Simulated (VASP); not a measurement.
Calculation: LDA (Ceperley-Alder, Perdew-Zunger), VASP's LDA PAW potentials (set 64) (plane waves; VASP).

The input files of a VASP run:

**INCAR**
```
ALGO = Normal
EDIFF = 1E-6
EDIFFG = -0.02
ENCUT = 620
IBRION = 2
ISIF = 3
ISMEAR = 1
LASPH = .TRUE.
LCHARG = .FALSE.
LMAXMIX = 4
LREAL = .FALSE.
LWAVE = .FALSE.
NELM = 100
NSW = 40
PREC = Accurate
PSTRESS = 100
SIGMA = 0.1
SYSTEM = VN
```

### KPOINTS
```
Automatic
0
gamma
  16 16 16
0 0 0
```

### POSCAR
```
VN
1
    0.0000000000     2.0059684944     2.0059684944
    2.0059684944     0.0000000000     2.0059684944
    2.0059684944     2.0059684944    -0.0000000000
V N
1 1
Direct
  0.0000000000   0.0000000000   0.0000000000
  0.5000000000   0.5000000000   0.5000000000
```

POTCAR, in this order: V_sv N (LDA.64 set). Program: vasp_std.

Task: What will the output report for the number of irreducible k-points (NKPTS), largest plane-wave count, number of space-group operations, FFT grid (NGX, NGY, NGZ)?

Result: 
The number of irreducible k-points (NKPTS) is 145 and the largest plane-wave count is 588. The number of space-group operations comes out as 48 and the FFT grid (NGX, NGY, NGZ) is 24 × 24 × 24.

The compound is VN in the rock salt structure, which distorts at low temperature. It was relaxed first under an external pressure of 10 GPa. The run is not spin-polarised, so no magnetic state was tried. VASP warned that the highest band is occupied, so more bands are needed.
